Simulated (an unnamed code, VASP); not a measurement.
# GaSb: VASP beside the unnamed code, part 2 of 2

Aim: how closely do two programs agree when they are given the same cell, functional and k mesh? The cell is generated by rule, not measured, and may not be a known phase. Of the first pair: The structure shown is the start of the unnamed-code relaxation below; VASP solves that cell, so the two are compared at the walk's first step.

VASP 6.6.1 and the unnamed code.

So far: Starting point; the unnamed code: relaxation, r2SCAN; VASP: single point, r2SCAN, start cell, pair 1.

## (3) VASP: single point, r2SCAN, start cell, pair 1 (continued)

Level of this step: r2SCAN; plane waves and PAW (Ga_d, Sb); invented cell (VASP).

Numbers of over 12 decimals in the logs are rounded to 6 here.

Parts of OUTCAR (step 3):

```text
ion  position               nearest neighbor table
   1  0.000  0.000  0.000-   6 2.68   6 2.68   6 2.68   4 2.70
   2  0.333  0.667  0.333-   4 2.68   4 2.68   4 2.68   5 2.70
   3  0.667  0.333  0.667-   5 2.68   5 2.68   5 2.68   6 2.70
   4  0.000  0.000  0.250-   2 2.68   2 2.68   2 2.68   1 2.70
   5  0.333  0.667  0.583-   3 2.68   3 2.68   3 2.68   2 2.70
   6  0.667  0.333  0.917-   1 2.68   1 2.68   1 2.68   3 2.70

  LATTYP: Found a hexagonal cell.
 ALAT       =     4.3770000000
 C/A-ratio  =     2.4696627827

 Subroutine GETGRP returns: Found  6 space group operations
 (whereof  6 operations were pure point group operations)

The static configuration has the point symmetry C_3v.

 Found     14 irreducible k-points:

   k-points           NKPTS =     14   k-points in BZ     NKDIM =     14   number of bands    NBANDS=     33

   dimension x,y,z NGX =    30 NGY =   30 NGZ =   80
   dimension x,y,z NGXF=    60 NGYF=   60 NGZF=  160

   ENCUT  =  440.0 eV  32.34 Ry    5.69 a.u.   7.49  7.49 18.49*2*pi/ulx,y,z

   NELECT =      54.0000    total number of electrons

 k-points in reciprocal lattice and weights: Automatic mesh
   0.00000000  0.00000000  0.00000000       0.014
   0.16666667  0.00000000  0.00000000       0.083
   0.33333333  0.00000000  0.00000000       0.083
   0.50000000 -0.00000000  0.00000000       0.042
   0.16666667  0.16666667  0.00000000       0.083
   0.33333333  0.16666667  0.00000000       0.167
   0.33333333  0.33333333  0.00000000       0.028
   0.00000000  0.00000000  0.50000000       0.014
   0.16666667  0.00000000  0.50000000       0.083
[...]
0.33333333  0.16666667  0.50000000       0.167
   0.33333333  0.33333333  0.50000000       0.028

 average (electrostatic) potential at core
       1 -70.9217       2 -70.9218       3 -70.9218       4 -93.1715       5 -93.1715
       6 -93.1715

 E-fermi :   4.3177

 k-point     1 :       0.0000    0.0000    0.0000
  band No.  band energies     occupation
    ...
     23       3.3470      2.00000
     24       3.3470      2.00000
     25       4.2317      2.00000
     26       4.2564      2.00000
     27       4.2564      2.00000
     28       4.3790      0.00000
     29       5.0729      0.00000
     30       5.0731      0.00000
     31       7.1808      0.00000
     32       7.2765      0.00000
    ...

 k-point     2 :       0.1667    0.0000    0.0000
  band No.  band energies     occupation
    ...
     23       2.1619      2.00000
     24       2.6735      2.00000
     25       3.2861      2.00000
     26       3.7027      2.00000
     27       3.8182      2.00000
     28       5.6764      0.00000
     29       6.2576      0.00000
     30       6.3118      0.00000
     31       7.2643      0.00000
     32       7.8726      0.00000
    ...

 k-point     3 :       0.3333    0.0000    0.0000
  band No.  band energies     occupation
    ...
     23       1.5516      2.00000
     24       1.9906      2.00000
     25       2.8055      2.00000
     26       2.8283      2.00000
     27       2.9674      2.00000
     28       5.7219      0.00000
     29       5.9635      0.00000
     30       6.3523      0.00000
     31       6.6756      0.00000
     32       7.6360      0.00000
    ...

  Total       -1.6343361     -1.6343359     -2.8104904      0.0000000      0.0000000     -0.0000000
  in kB      -14.6000399    -14.6000384    -25.1069975      0.0000000      0.0000000     -0.0000000
  external PRESSURE =     -18.1023586 kB  Pullay stress =       0.0000000 kB

  energy-cutoff  :      440.00
  volume of cell :      179.35
      direct lattice vectors                 reciprocal lattice vectors
     4.377000000  0.000000000  0.000000000     0.228466987  0.131905483  0.000000000
    -2.188500000  3.790593000  0.000000000     0.000000000  0.263810966  0.000000000
     0.000000000  0.000000000 10.809714000     0.000000000  0.000000000  0.092509386

 POSITION                                       TOTAL-FORCE (eV/Angst)
 -----------------------------------------------------------------------------------
      0.00000      0.00000      0.00000        -0.000000      0.000000      0.052028
     -0.00000      2.52706      3.60324        -0.000000      0.000000      0.052028
      2.18850      1.26353      7.20648        -0.000000      0.000000      0.052028
      0.00000      0.00000      2.70243         0.000000     -0.000000     -0.052028
     -0.00000      2.52706      6.30567         0.000000     -0.000000     -0.052028
      2.18850      1.26353      9.90890         0.000000     -0.000000     -0.052028
 -----------------------------------------------------------------------------------
    total drift:                                0.000008      0.000010     -0.000965

  FREE ENERGIE OF THE ION-ELECTRON SYSTEM (eV)
  ---------------------------------------------------
  free  energy   TOTEN  =      -112.7315841882 eV

  energy  without entropy=     -112.7315841882  energy(sigma->0) =     -112.73158419

 total charge
# of ion       s       p       d       tot
------------------------------------------
    1        0.874   0.729   9.961  11.563
    2        0.874   0.729   9.961  11.563
    3        0.874   0.729   9.961  11.563
    4        1.107   1.333   0.026   2.466
    5        1.107   1.333   0.026   2.466
    6        1.107   1.333   0.026   2.466
--------------------------------------------------
tot          5.941   6.186  29.960  42.087

[... 3 further parts left out ...]
```

The run ends at a pressure of -1.81 GPa, with forces up to 0.052 eV/Å.

## (4) Comparison

Known differences besides the potentials themselves: VASP keeps PBE cores, the unnamed code makes them for the functional; fixed occupations in the unnamed code, narrow Gaussian smearing in VASP; the data sets hold 84 valence electrons in the unnamed code (on its default PAW (the set named soft_2) files) and 54 in VASP; the cutoff is 500 eV in the unnamed code and 440 eV in VASP. Total energies have different zeros and are not compared.

Forces (eV/Å; atoms numbered as in POSCAR):

```
atom       unnamed x, y, z          VASP x, y, z
 Ga1   0.000, 0.000, 0.051   0.000, 0.000, 0.052
 Ga2   0.000, 0.000, 0.051   0.000, 0.000, 0.052
 Ga3   0.000, 0.000, 0.051   0.000, 0.000, 0.052
 Sb4  0.000, 0.000, -0.051  0.000, 0.000, -0.052
 Sb5  0.000, 0.000, -0.051  0.000, 0.000, -0.052
 Sb6  0.000, 0.000, -0.051  0.000, 0.000, -0.052
```

The forces differ by 0.5 meV/Å r.m.s., which is 1.6 % of the r.m.s. force of 0.030 eV/Å (both taken over all components).

## (5) the unnamed code: relaxation, r2SCAN

This run makes the geometry at which the two programs are then compared. The cell compared in this pair holds 175.21 Å³, against 179.35 Å³ for the pair before.

The structure compared here is the end of the unnamed-code relaxation.

This is the run of step 2 again, met here at its other cell.

## (6) VASP: single point, r2SCAN, cell relaxed in part, pair 2

The same cell, functional and mesh now go to VASP, with its own data sets.

Input file INCAR:

```
SYSTEM = GaSb
PREC = Accurate
ENCUT = 550
EDIFF = 1E-06
NELM = 120
ISMEAR = 0
SIGMA = 0.01
LREAL = .FALSE.
ALGO = Normal
METAGGA = R2SCAN
LASPH = .TRUE.
NBANDS = 33
LORBIT = 11
LWAVE = .FALSE.
LCHARG = .FALSE.
ISIF = 2
GGA_COMPAT = .FALSE.
EFERMI = MIDGAP
LMIXTAU = .TRUE.
KPAR = 2
```

Input file POSCAR:

```
GaSb
1.0
    4.3770000000      0.0000000000      0.0000000000
   -2.1885000000      3.7905931924      0.0000000000
    0.0000000000      0.0000000000     10.5602908524
Ga Sb
3 3
Direct
    0.0000000000      0.0000000000      0.9993255431
    0.3333333333      0.6666666667      0.3326588764
    0.6666666667      0.3333333333      0.6659922097
    0.0000000000      0.0000000000      0.2506744569
    0.3333333333      0.6666666667      0.5840077903
    0.6666666667      0.3333333333      0.9173411236
```

Input file KPOINTS:

```
Automatic mesh
0
Gamma
6 6 2
0 0 0
```

PAW data sets: Ga_d and Sb (PBE family, release 64).

Command:

```console
> mpirun -np 2 vasp_std
```

What it wrote:

```text
[banner, memory and clock lines left out]
running    2 mpi-ranks, on    1 nodes
[...]
[... a notice as in an earlier step ...]

 LDA part: xc-table for (None), standard interpolation
 POSCAR, INCAR and KPOINTS ok, starting setup
[...]
entering main loop
       N       E                     dE             d eps       ncg     rms          rms(c)
DAV:   1     0.306405387668E+03    0.30641E+03   -0.26225E+04   956   0.220E+03
DAV:   2    -0.678697903636E+02   -0.37428E+03   -0.36758E+03  1012   0.513E+02
DAV:   3    -0.116427006799E+03   -0.48557E+02   -0.47731E+02  1098   0.147E+02
DAV:   4    -0.118230932314E+03   -0.18039E+01   -0.17973E+01  1047   0.302E+01
[...]
DAV:  16    -0.112766320614E+03   -0.17082E-03   -0.72899E-05  1100   0.506E-02    0.531E-03
DAV:  17    -0.112766330018E+03   -0.94041E-05   -0.66601E-06   974   0.157E-02    0.470E-03
DAV:  18    -0.112766329120E+03    0.89867E-06   -0.61681E-06   847   0.201E-02
   1 F= -.11276633E+03 E0= -.11276633E+03  d E =-.514993E-65
```

Hardware: 2 MPI ranks of Intel Xeon Platinum 8259CL at 2.50GHz (Skylake/Cascade Lake), shared host.

OUTCAR, selected parts (step 6):

```text
  Total       -1.1181070     -1.1181070      0.0107020     -0.0000000      0.0000000      0.0000000
  in kB      -10.2243178    -10.2243178      0.0978624     -0.0000000      0.0000000      0.0000000
  external PRESSURE =      -6.7835911 kB  Pullay stress =       0.0000000 kB

 POSITION                                       TOTAL-FORCE (eV/Angst)
 -----------------------------------------------------------------------------------
      0.00000      0.00000     10.55317         0.000000     -0.000000     -0.004749
     -0.00000      2.52706      3.51297         0.000000     -0.000000     -0.004749
      2.18850      1.26353      7.03307         0.000000     -0.000000     -0.004749
      0.00000      0.00000      2.64720         0.000000      0.000000      0.004749
     -0.00000      2.52706      6.16729        -0.000000     -0.000000      0.004749
      2.18850      1.26353      9.68739        -0.000000     -0.000000      0.004749
 -----------------------------------------------------------------------------------
    total drift:                               -0.000001     -0.000000     -0.020859

  FREE ENERGIE OF THE ION-ELECTRON SYSTEM (eV)
  ---------------------------------------------------
  free  energy   TOTEN  =      -112.7663291195 eV

  energy  without entropy=     -112.7663291195  energy(sigma->0) =     -112.76632912

[... 1 part as in an earlier step ...]

[... 2 further parts left out ...]
[key lines of the parts left out:]
E-fermi :   4.6656
```

The run ends at a pressure of -0.68 GPa, with forces up to 0.0047 eV/Å.

## (7) Comparison

What differs besides the data sets and the points named for the pairs above, as far as they apply: the data sets hold 84 valence electrons in the unnamed code (on its default PAW (the set named soft_2) files) and 54 in VASP; the cutoff is 500 eV in the unnamed code and 550 eV in VASP; the unnamed code's pressure holds a Pulay correction, VASP's none. Total energies have different zeros and are not compared.

Both answers:

```
              quantity  unnamed  VASP  difference
        pressure (GPa)   -0.70  -0.68       -0.02
gap on the k mesh (eV)   0.253  0.238      +0.015
```

The largest component of a force difference here is 4 meV/Å. A gap on the mesh is an upper bound, since the band edges may lie between its points.

## (8) What came out

```
r.m.s. force difference (single point, r2SCAN, start cell, pair 1)                   : 0.49 meV/Å
difference in gap on the k mesh (single point, r2SCAN, cell relaxed in part, pair 2) : 0.015 eV
```

**Reading.** The difference in gap on the k mesh is 0.015 eV (single point, r2SCAN, cell relaxed in part, pair 2), within the 0.08 eV picked in this series as the mark of a large difference. The data sets hold unlike numbers of valence electrons (84 in the unnamed code and 54 in VASP), so part of the differences may come from the potentials. How closely two codes agree says nothing of how well the functional describes the real material.

[Lines on the potential files, build, host, timing and source positions are cut from VASP's logs without a mark.]

[Logs are printed without paths, hosts, clocks, repeated set-up lines and the standing remarks that a program may print on its own settings, such as how far it seeks lower states.]

[Hosts, paths, dates, database ids (printed as entryN), source tags and the programs' standing remarks are cut or masked in the printed files.]

[VASP runs that did not converge can be left out without a line of their own.]
